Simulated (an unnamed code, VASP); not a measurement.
**GaPH2 (honeycomb GaP sheet capped with H on both sides): VASP beside the unnamed code**

Aim: how closely do two programs agree when they are given the same cell, functional and k mesh? Of the first pair: The structure shown is the end of the unnamed-code relaxation below.

Method: plane waves, with VASP 6.6.1 beside it; PBE, in the unnamed code.

## Step 1: Set-up

The cell holds 4 atoms: 1 Ga, 1 P and 2 H. Its edges and angles: a = 3.914 Å, b = 3.914 Å, c = 16.510 Å, α = 90.0°, β = 90.0°, γ = 120.0°. As first built, before any earlier steps moved the atoms or strained the cell (in the runner's words): own sheet built from covalent radii; start for a relaxation. Vacuum lies along c.

## Step 2: unnamed code: relaxation, PBE

The unnamed code runs on its default PAW (the set named soft_2) files.

This run makes the geometry at which the two programs are then compared.

input.yaml reads:

```yaml
crystal:
  lattice:
    - [3.9136155821, 0.0, 0.0]
    - [-1.9568077911, 3.3892905148, 0.0]
    - [0.0, 0.0, 16.51]
  atoms:
    - { symbol: Ga, position: [0.3333333333, 0.6666666667, 0.5212327461] }
    - { symbol: P, position: [0.6666666667, 0.3333333333, 0.4745935808] }
    - { symbol: H, position: [0.3333333333, 0.6666666667, 0.6157466701] }
    - { symbol: H, position: [0.6666666667, 0.3333333333, 0.3884269931] }
kpoints:
  mp_grid: { grid: [7, 7, 1] }
scf:
  occupations: { method: fermi_dirac, width: 0.05 }
  max_iter: 100
hamiltonian:
  xc: pbe
relax:
  adjacent_minimum: "off"
  f_tol: 0.01
  max_steps: 60
  cell: { fix: [c, alpha, beta] }
```

Run with:

```
$ dft run input.yaml --threads 4 --pin off --max-ram 10240MiB --backend cpu --events-out ev --progress --plain --runs-dir out
```

Numbers of over 12 decimals in the logs are rounded to 6 here.

The program printed:

```text
Engine: dft, aarch64-unknown-linux-gnu
Pseudopotentials: kind: paw
Pseudopotential: Ga, paw, valence charge 13, recommended cutoff 420 eV (normal), Ga.paw
Pseudopotential: P, paw, valence charge 5, recommended cutoff 420 eV (normal), P.paw
Pseudopotential: H, paw, valence charge 1, recommended cutoff 420 eV (normal), H.paw
Functional definition: PBE
  parameter kappa = 0.804
  parameter beta = 0.066725
  exchange = pbe_x(kappa = kappa, mu = beta*pi^2/3)
  correlation = pbe_c(beta = beta)
Crystal: 4 atoms, lattice volume = 218.995 Å³
Basis set: ecut = 420 eV, 4339 PW (Γ), exchange–correlation on 54×54×240 points (8 copies of the dense FFT grid, shifted against one another)
Bands: 14, of which v1, the nominal top of the filled ones, is band 10 counted from 1 (9 counted from 0)
Symmetry: 6 space group operations
Space group: P3m1 (ITA 156), of the structure as read, at distance tolerance 6.0e-5 Å
k-points: 8 of 49 (time reversal used)
Non-local potential: Ga, projectors of the file, l = 0: 2, l = 1: 2, l = 2: 3, l = 3: 1
Non-local potential: P, projectors of the file, l = 0: 2, l = 1: 2, l = 2: 2
Non-local potential: H, projectors of the file, l = 0: 2, l = 1: 1
PAW form: soft (Blöchl's): semilocal exchange-correlation on the pseudo side does not see the compensation charge
PAW one-centre angular grid: Ga, 590 points (default); XC on 64 Gauss nodes
PAW one-centre angular grid: P, 110 points (default); XC on 64 Gauss nodes
PAW one-centre angular grid: H, 110 points (default); XC on 64 Gauss nodes
Initial density: superposition of atomic densities (neutral atoms: chi_scale 0, normalization atom), corrected by the library's trained network
Initial wavefunctions: pseudopotential atomic-orbital guess
Functional: x = pbe(κ = 0.804, μ = 0.219515), c = pbe(β = 0.066725)
SCF iter   1: F=—  HF=-4570.850110 eV  |F-HF|=—  |Δ(HF+E_count)|=         —  Δρ=1.10e-3  dr2=5.86e-3  ethr=1.77e-3  ⟨swp⟩=6.5  Hψ=744  notcnv=0
preconditioner: auto → none  [insulator: Δε(μ)=2.379 eV  Ē_g=14.012 eV  σ=0.050 eV  W_gap=1.00  n_scr=8 (ndim 8)  ℏωp=11.2 eV  f_vac=0.671  D(μ)=0.00/eV (n_scr^D=0)  ε∞_Penn≈1.6]
SCF iter   2: F=—  HF=-4570.851203 eV  |F-HF|=—  |Δ(HF+E_count)|=   1.09e-3  Δρ=8.42e-4  dr2=3.75e-3  ethr=2.93e-5  ⟨swp⟩=2.0  Hψ=288  notcnv=0
SCF iter   3: F=—  HF=-4570.850760 eV  |F-HF|=—  |Δ(HF+E_count)|=   4.42e-4  Δρ=3.41e-4  dr2=4.73e-4  ethr=1.87e-5  ⟨swp⟩=3.0  Hψ=226  notcnv=0
SCF iter   4: F=—  HF=-4570.851280 eV  |F-HF|=—  |Δ(HF+E_count)|=   5.20e-4  Δρ=1.63e-4  dr2=5.88e-5  ethr=2.37e-6  ⟨swp⟩=3.0  Hψ=226  notcnv=0
SCF iter   5: F=—  HF=-4570.851404 eV  |F-HF|=—  |Δ(HF+E_count)|=   1.23e-4  Δρ=6.10e-5  dr2=1.07e-5  ethr=2.94e-7  ⟨swp⟩=2.0  Hψ=211  notcnv=0
SCF iter   6: F=—  HF=-4570.851435 eV  |F-HF|=—  |Δ(HF+E_count)|=   3.11e-5  Δρ=1.25e-5  dr2=3.51e-7  ethr=5.35e-8  ⟨swp⟩=2.0  Hψ=211  notcnv=0
SCF iter   7: F=-4570.851437 eV  HF=-4570.851437 eV  |F-HF|=2.92e-8  |Δ(HF+E_count)|=   1.73e-6  Δρ=3.59e-6  dr2=2.43e-8  ethr=5.00e-10  ⟨swp⟩=5.0  Hψ=417  notcnv=0
SCF 1 converged in 7 iterations: F = -4570.851437 eV  dr2 = 2.43e-8
  greatest PAW one-centre occupation: 0.994 electrons in one spin orbital (limit 2), on the Ga atom at site 0 (counted from 0), in its partial waves of l = 2
relax step   1: F+E_penalty+E_count = -4570.85143658 eV  Δ(F+E_penalty+E_count) = +0.000e0 eV  max|allowed force component| = 7.885e-3 eV/Å  Δτ_max = 0.0000 Å  P = -0.026 GPa  Ω = 218.995 Å³  fix = [c, alpha, beta]  reactions: c -0.011 GPa  (7 SCF iters, dr2 threshold 1.00e-7 eV, accepted)
Initial density: handed on by an earlier stage of this run
Initial wavefunctions: pseudopotential atomic-orbital guess (no wavefunctions were taken with the density)
iter 1 solved again at ethr=1.91e-6 eV; its pass at ethr=3.10e-3 eV (dr2=3.82e-4 eV) is discarded
SCF iter   1: F=—  HF=-4570.851423 eV  |F-HF|=—  |Δ(HF+E_count)|=         —  Δρ=3.81e-6  dr2=3.48e-8  ethr=1.91e-6  ⟨swp⟩=3.0  Hψ=1044  notcnv=0
eigensolver tolerance schedule: the retry pair's looser diagonalisation over-reported the residual by 10973.41 of it (diagonalisation noise at an unbounded share of the residual, at the tolerance the schedule requests for it); recorded, not acted on — ethr = c·dr2/N_el stays at c = 1.0e-1
preconditioner: auto → none  [insulator: Δε(μ)=2.380 eV  Ē_g=13.989 eV  σ=0.050 eV  W_gap=1.00  n_scr=8 (ndim 8)  ℏωp=11.2 eV  f_vac=0.672  D(μ)=0.00/eV (n_scr^D=0)  ε∞_Penn≈1.6]
SCF iter   2: F=—  HF=-4570.851437 eV  |F-HF|=—  |Δ(HF+E_count)|=   1.37e-5  Δρ=3.36e-6  dr2=1.93e-8  ethr=1.74e-10  ⟨swp⟩=3.9  Hψ=287  notcnv=0
SCF iter   3: F=—  HF=-4570.851437 eV  |F-HF|=—  |Δ(HF+E_count)|=   2.48e-9  Δρ=1.39e-6  dr2=3.13e-9  ethr=9.67e-11  ⟨swp⟩=2.0  Hψ=192  notcnv=0
SCF iter   4: F=—  HF=-4570.851437 eV  |F-HF|=—  |Δ(HF+E_count)|=   7.64e-9  Δρ=5.63e-7  dr2=1.99e-9  ethr=1.57e-11  ⟨swp⟩=2.0  Hψ=192  notcnv=0
SCF iter   5: F=—  HF=-4570.851437 eV  |F-HF|=—  |Δ(HF+E_count)|=  3.82e-11  Δρ=3.41e-7  dr2=6.05e-10  ethr=9.97e-12  ⟨swp⟩=2.0  Hψ=136  notcnv=0
SCF iter   6: F=-4570.851437 eV  HF=-4570.851437 eV  |F-HF|=2.46e-11  |Δ(HF+E_count)|=  1.36e-10  Δρ=1.22e-7  dr2=2.78e-11  ethr=1.00e-12  ⟨swp⟩=3.8  Hψ=474  notcnv=0
SCF 2 converged in 6 iterations: F = -4570.851437 eV  dr2 = 2.78e-11
relax step   2: F+E_penalty+E_count = -4570.85143658 eV  Δ(F+E_penalty+E_count) = -8.753e-9 eV  max|allowed force component| = 7.885e-3 eV/Å  Δτ_max = 0.0000 Å  P = -0.026 GPa  Ω = 218.995 Å³  fix = [c, alpha, beta]  reactions: c -0.011 GPa  stress off target by 3.34e-2 GPa on what of the cell is left free  SCF on the basis re-selected at this cell (its energy is not comparable with the rows above)  (6 SCF iters)
basis re-selected at this cell: Δ(F+E_penalty+E_count) = -8.753e-9 eV, ΔP = +0.000 GPa vs the last step (what re-selecting the basis moved, of the pressure what is left beyond the Pulay correction that the steps carried, after the strain that the cell walked since its last selection, with what the two solves' SCF thresholds leave and, on support functions, any second-order correction that the steps lacked; it is no m [...]
SCF converged after 6 iterations
Free energy (F): -4570.851437 eV
Harris-Foulkes:  -4570.851437 eV  (|F-HF|=2.46e-11)
Internal energy: -4570.851437 eV  (E = F + TS)
E sigma→0 (E₀):  -4570.851437 eV
Fermi energy:    -1.886685 eV
--- Per-component energies (eV) ---
  E_band       = -242.550785
  E_kinetic    = 211.651547
  E_local      = -7474.487771  (includes V_loc(G=0)·N_el)
  E_nonlocal   = 461.329161
  E_hartree    = 3559.528414
  E_xc         = -147.665444
  E_vxc        = -140.650935  (∫ρ·V_xc dr)
  E_paw        = -2558.919231  (= ΣΔE_a)
  E_vpaw       = -419.447358  (= ΣTr[D̂ρ^β])
  E_aug_tail   = -0.002526  (compensation charges beyond the density's cutoff)
  E_ewald      = 1377.714413
  E_smearing   = -0.000000  (= −TS)
  E_closure    = 0.000000  (closes the sum)
  Σ components = -4570.851437   (vs F -4570.851437, Δ=0.00e0)
--- Forces (eV/Å), atoms counted from 1 ---
  atom   1  Ga    -0.00000000     0.00000000     0.00540465
  atom   2  P      0.00000000    -0.00000000    -0.00788454
  atom   3  H      0.00000000    -0.00000000    -0.00157843
  atom   4  H     -0.00000000     0.00000000     0.00405892
  max |Σ_I F_I| component: 6.12e-7 eV/Å
--- Stress (GPa, compression-positive) ---
       -0.033375       0.000000      -0.000000
        0.000000      -0.033375       0.000000
       -0.000000       0.000000      -0.010605
  P = ⅓ Tr σ = -0.0258 GPa (-0.258 kbar)
--- Relaxed structure (1 steps of the walk, 1 accepted, 1 SCFs on fresh bases) ---
  F+E_penalty+E_count = -4570.85143658 eV   max|allowed force component| = 7.885e-3 eV/Å   (the final SCF, on the basis selected at the relaxed cell)
  cell:  # Å, volume = 218.9949 Å³
    - [3.913616, 2.8867517263828e-11, 0.0]
    - [-1.956808, 3.389291, 0.0]
    - [0.0, 0.0, 16.51]
  atoms:
    - { symbol: Ga, position: [0.333333, 0.666667, 0.5212327461] }
    - { symbol: P, position: [0.666667, 0.333333, 0.474594] }
    - { symbol: H, position: [0.333333, 0.666667, 0.6157466701] }
    - { symbol: H, position: [0.666667, 0.333333, 0.3884269931] }
```

The job ended after 1.4 s (4 threads of Arm Neoverse V2, shared host; peak memory 0.42 GiB).

## Step 3: VASP: single point, PBE, cell relaxed in part, pair 1

The same cell, functional, mesh and smearing now go to VASP, with its own data sets.

Lines of VASP's logs that name or quote its potential files are left out.

INCAR reads:

```
SYSTEM = GaPH2
PREC = Accurate
ENCUT = 500
EDIFF = 1E-06
NELM = 120
ISMEAR = -1
SIGMA = 0.05
LREAL = .FALSE.
ALGO = Normal
GGA = PE
NBANDS = 16
LORBIT = 11
LWAVE = .FALSE.
LCHARG = .FALSE.
ISIF = 2
LASPH = .TRUE.
GGA_COMPAT = .FALSE.
EFERMI = MIDGAP
```

POSCAR reads:

```
GaPH2
1.0
    3.9136155821      0.0000000000      0.0000000000
   -1.9568077911      3.3892905148      0.0000000000
    0.0000000000      0.0000000000     16.5100000000
Ga P H
1 1 2
Direct
    0.3333333333      0.6666666667      0.5212327461
    0.6666666667      0.3333333333      0.4745935808
    0.3333333333      0.6666666667      0.6157466701
    0.6666666667      0.3333333333      0.3884269931
```

KPOINTS reads:

```
Automatic mesh
0
Gamma
7 7 1
0 0 0
```

Potentials, in the order of the species: Ga_d, P and H (PBE family, release 64).

Run with:

```
$ mpirun -np 1 vasp_std
```

The program printed:

```text
[banner, memory and clock lines left out]
running    1 mpi-ranks, on    1 nodes
 distrk:  each k-point on    1 cores,    1 groups
 distr:  one band on    1 cores,    1 groups

 POSCAR found type information on POSCAR GaP H
 POSCAR found :  3 types and       4 ions
 LDA part: xc-table for (Slater+PW92), standard interpolation
 POSCAR, INCAR and KPOINTS ok, starting setup
 FFT: planning ... GRIDC
 FFT: planning ... GRID_SOFT
 FFT: planning ... GRID
 WAVECAR not read
 entering main loop
       N       E                     dE             d eps       ncg     rms          rms(c)
DAV:   1     0.971010141750E+02    0.97101E+02   -0.83555E+03   264   0.993E+02
DAV:   2    -0.669375338940E+01   -0.10379E+03   -0.99488E+02   328   0.216E+02
DAV:   3    -0.159382377045E+02   -0.92445E+01   -0.92100E+01   344   0.702E+01
DAV:   4    -0.162258842801E+02   -0.28765E+00   -0.28756E+00   384   0.132E+01
DAV:   5    -0.162292480642E+02   -0.33638E-02   -0.33637E-02   352   0.130E+00    0.630E+00
DAV:   6    -0.156690448584E+02    0.56020E+00   -0.55585E-01   392   0.102E+01    0.375E+00
DAV:   7    -0.154633058918E+02    0.20574E+00   -0.74467E-01   368   0.520E+00    0.716E-01
DAV:   8    -0.154578714189E+02    0.54345E-02   -0.91144E-02   368   0.292E+00    0.375E-01
DAV:   9    -0.154548401309E+02    0.30313E-02   -0.74500E-03   376   0.629E-01    0.166E-01
DAV:  10    -0.154538300332E+02    0.10101E-02   -0.11023E-03   352   0.287E-01    0.853E-02
DAV:  11    -0.154523849070E+02    0.14451E-02   -0.19553E-03   368   0.292E-01    0.614E-02
DAV:  12    -0.154525929304E+02   -0.20802E-03   -0.17992E-04   304   0.998E-02    0.447E-02
DAV:  13    -0.154530506339E+02   -0.45770E-03   -0.41149E-04   328   0.101E-01    0.234E-02
DAV:  14    -0.154530483603E+02    0.22736E-05   -0.41516E-05   328   0.471E-02    0.172E-02
DAV:  15    -0.154533066846E+02   -0.25832E-03   -0.54774E-05   296   0.389E-02    0.906E-03
DAV:  16    -0.154534252692E+02   -0.11858E-03   -0.13072E-05   344   0.239E-02    0.572E-03
DAV:  17    -0.154535902866E+02   -0.16502E-03   -0.19245E-05   312   0.180E-02    0.452E-03
DAV:  18    -0.154536417066E+02   -0.51420E-04   -0.30027E-06   352   0.728E-03    0.445E-03
DAV:  19    -0.154536802557E+02   -0.38549E-04   -0.33726E-06   320   0.759E-03    0.748E-04
DAV:  20    -0.154536928075E+02   -0.12552E-04   -0.76100E-07   296   0.412E-03    0.101E-03
DAV:  21    -0.154536971448E+02   -0.43373E-05   -0.19936E-07   296   0.254E-03    0.425E-04
DAV:  22    -0.154536984152E+02   -0.12704E-05   -0.57075E-08   288   0.134E-03    0.274E-04
DAV:  23    -0.154536988825E+02   -0.46727E-06   -0.23685E-08   280   0.807E-04
   1 F= -.15453699E+02 E0= -.15453699E+02  d E =-.770892E-11
```

Hardware: 1 MPI rank of Intel Xeon 6975P-C (Granite Rapids), shared host.

Parts of OUTCAR (step 3):

```text
ion  position               nearest neighbor table
   1  0.333  0.667  0.521-   3 1.56   2 2.39   2 2.39   2 2.39
   2  0.667  0.333  0.475-   4 1.42   1 2.39   1 2.39   1 2.39
   3  0.333  0.667  0.616-   1 1.56
   4  0.667  0.333  0.388-   2 1.42

  LATTYP: Found a hexagonal cell.
 ALAT       =     3.9136155821
 C/A-ratio  =     4.2186054439

 Subroutine GETGRP returns: Found  6 space group operations
 (whereof  6 operations were pure point group operations)

The static configuration has the point symmetry C_3v.

 Found      8 irreducible k-points:

   k-points           NKPTS =      8   k-points in BZ     NKDIM =      8   number of bands    NBANDS=     16

   dimension x,y,z NGX =    30 NGY =   30 NGZ =  120
   dimension x,y,z NGXF=    60 NGYF=   60 NGZF=  240

   ENCUT  =  500.0 eV  36.75 Ry    6.06 a.u.   7.14  7.14 30.10*2*pi/ulx,y,z

   NELECT =      20.0000    total number of electrons

 k-points in reciprocal lattice and weights: Automatic mesh
   0.00000000  0.00000000  0.00000000       0.020
   0.14285714  0.00000000  0.00000000       0.122
   0.28571429  0.00000000  0.00000000       0.122
   0.42857143 -0.00000000  0.00000000       0.122
   0.14285714  0.14285714  0.00000000       0.122
   0.28571429  0.14285714  0.00000000       0.245
   0.42857143  0.14285714  0.00000000       0.122
   0.28571429  0.28571429  0.00000000       0.122

 average (electrostatic) potential at core
       1 -72.6959       2 -91.2386       3 -38.4036       4 -40.5992

 E-fermi :  -2.3919

 k-point     1 :       0.0000    0.0000    0.0000
  band No.  band energies     occupation
    ...
      6     -14.7556      2.00000
      7      -9.3466      2.00000
      8      -5.4839      2.00000
      9      -3.5771      2.00000
     10      -3.5771      2.00000
     11      -1.2066      0.00000
     12       0.4822      0.00000
     13       1.6253      0.00000
     14       1.6371      0.00000
     15       1.6371      0.00000
    ...

 k-point     2 :       0.1429    0.0000    0.0000
  band No.  band energies     occupation
    ...
      6     -14.5717      2.00000
      7      -9.2831      2.00000
      8      -5.6079      2.00000
      9      -4.7518      2.00000
     10      -3.8923      2.00000
     11      -0.2425      0.00000
     12       0.6182      0.00000
     13       1.4645      0.00000
     14       1.9553      0.00000
     15       2.2611      0.00000
    ...

 k-point     3 :       0.2857    0.0000    0.0000
  band No.  band energies     occupation
    ...
      6     -14.0842      2.00000
      7      -9.2248      2.00000
      8      -6.7593      2.00000
      9      -5.2423      2.00000
     10      -4.4505      2.00000
     11      -0.3773      0.00000
     12       1.0470      0.00000
     13       1.8869      0.00000
     14       2.5982      0.00000
     15       3.0997      0.00000
    ...

  Total       -0.0826321     -0.0826321     -0.1258426      0.0000000      0.0000000     -0.0000000
  in kB       -0.6045406     -0.6045406     -0.9206703      0.0000000      0.0000000     -0.0000000
  external PRESSURE =      -0.7099172 kB  Pullay stress =       0.0000000 kB

  energy-cutoff  :      500.00
  volume of cell :      218.99
      direct lattice vectors                 reciprocal lattice vectors
     3.913615582  0.000000000  0.000000000     0.255518198  0.147523500  0.000000000
    -1.956807791  3.389290515  0.000000000     0.000000000  0.295047000  0.000000000
     0.000000000  0.000000000 16.510000000     0.000000000  0.000000000  0.060569352

 POSITION                                       TOTAL-FORCE (eV/Angst)
 -----------------------------------------------------------------------------------
     -0.00000      2.25953      8.60555         0.000000      0.000000      0.036273
      1.95681      1.12976      7.83554        -0.000000     -0.000000     -0.046682
     -0.00000      2.25953     10.16598        -0.000000      0.000000     -0.025115
      1.95681      1.12976      6.41293        -0.000000     -0.000000      0.035524
 -----------------------------------------------------------------------------------
    total drift:                                0.000000     -0.000000      0.000859

  FREE ENERGIE OF THE ION-ELECTRON SYSTEM (eV)
  ---------------------------------------------------
  free  energy   TOTEN  =       -15.4536988825 eV

  energy  without entropy=      -15.4536988825  energy(sigma->0) =      -15.45369888

 total charge
# of ion       s       p       d       tot
------------------------------------------
    1        0.861   0.889  10.001  11.751
    2        1.010   1.543   0.000   2.553
    3        0.533   0.010   0.000   0.542
    4        0.563   0.023   0.000   0.586
--------------------------------------------------
tot          2.967   2.465  10.001  15.432

[... 3 further parts left out ...]
```

## Step 4: Side by side

Known differences besides the potentials themselves: the cutoff is 420 eV in the unnamed code and 500 eV in VASP; the unnamed code's pressure holds a Pulay correction, VASP's none. Total energies have different zeros and are not compared.

Compared:

| quantity | unnamed code | VASP | difference |
| --- | --- | --- | --- |
| pressure (GPa) | -0.03 | -0.07 | +0.05 |
| gap on the k mesh (eV) | 2.380 | 2.370 | +0.010 |

Forces (eV/Å; atoms numbered as in POSCAR):

| atom | unnamed code x, y, z | VASP x, y, z |
| --- | --- | --- |
| Ga1 | 0.000, 0.000, 0.005 | 0.000, 0.000, 0.036 |
| P2 | 0.000, 0.000, -0.008 | 0.000, 0.000, -0.047 |
| H3 | 0.000, 0.000, -0.002 | 0.000, 0.000, -0.025 |
| H4 | 0.000, 0.000, 0.004 | 0.000, 0.000, 0.036 |

The forces differ by 18 meV/Å r.m.s., where the r.m.s. force is 0.003 eV/Å in the unnamed code and 0.021 eV/Å in VASP: the atoms lie near their places of rest in the unnamed code, so a percentage would say little (all taken over all components). A gap on the mesh is an upper bound, since the band edges may lie between its points. Where the cell holds vacuum, a pressure given here is an average over it and none of the material.

## Step 5: unnamed code: relaxation, PBE

The two programs are compared at the cell with which this relaxation starts, whose forces are those of its first step.

The structure compared here is the start of the unnamed-code relaxation; VASP solves that cell, so the two are compared at the walk's first step.

input.yaml reads:

```yaml
crystal:
  lattice:
    - [4.019224, 0.0, 0.0]
    - [-2.009612, 3.48075, 0.0]
    - [0.0, 0.0, 16.51]
  atoms:
    - { symbol: Ga, position: [0.33333333, 0.66666667, 0.51589945] }
    - { symbol: P, position: [0.66666667, 0.33333333, 0.47955784] }
    - { symbol: H, position: [0.33333333, 0.66666667, 0.60857056] }
    - { symbol: H, position: [0.66666667, 0.33333333, 0.39597214] }
kpoints:
  mp_grid: { grid: [5, 5, 1] }
scf:
  occupations: { method: fermi_dirac, width: 0.05 }
  max_iter: 100
hamiltonian:
  xc: pbe
relax:
  adjacent_minimum: "off"
  f_tol: 0.05
  max_steps: 40
  cell: { fix: [c, alpha, beta] }
```

Run with:

```
$ dft run input.yaml --threads 4 --pin off --max-ram 10240MiB --backend cpu --events-out ev --progress --plain --runs-dir out
```

The program printed:

```text
[...]
Crystal: 4 atoms, lattice volume = 230.973 Å³
Basis set: ecut = 420 eV, 4531 PW (Γ), exchange–correlation on 54×54×240 points (8 copies of the dense FFT grid, shifted against one another)
Bands: 14, of which v1, the nominal top of the filled ones, is band 10 counted from 1 (9 counted from 0)
Symmetry: 6 space group operations
[...]
k-points: 5 of 25 (time reversal used)
[...]
--- Relaxed structure (5 steps of the walk, 5 accepted, 1 SCFs on fresh bases) ---
[...]
cell:  # Å, volume = 218.9949 Å³
    - [3.913616, 0.0, 0]
    - [-1.956808, 3.389291, 0]
    - [0, 0, 16.51]
  atoms:
    - { symbol: Ga, position: [0.333333, 0.666667, 0.521233] }
    - { symbol: P, position: [0.666667, 0.333333, 0.474594] }
    - { symbol: H, position: [0.333333, 0.666667, 0.615747] }
    - { symbol: H, position: [0.666667, 0.333333, 0.388427] }
[key lines of the parts left out:]
SCF converged after 7 iterations
Free energy (F): -4570.833316 eV
Fermi energy:    -1.879163 eV
P = ⅓ Tr σ = -0.0099 GPa (-0.099 kbar)
```

Run time: 3.6 s. Hardware: 4 threads of Arm Neoverse V2, shared host; peak memory 0.42 GiB.

[end of part 1 of 2]

[Lines on the potential files, build, host, timing and source positions are cut from VASP's logs without a mark.]

[Logs are printed without paths, hosts, clocks, repeated set-up lines and the standing remarks that a program may print on its own settings, such as how far it seeks lower states.]

[Hosts, paths, dates, database ids (printed as entryN), source tags and the programs' standing remarks are cut or masked in the printed files.]

[VASP runs that did not converge can be left out without a line of their own.]
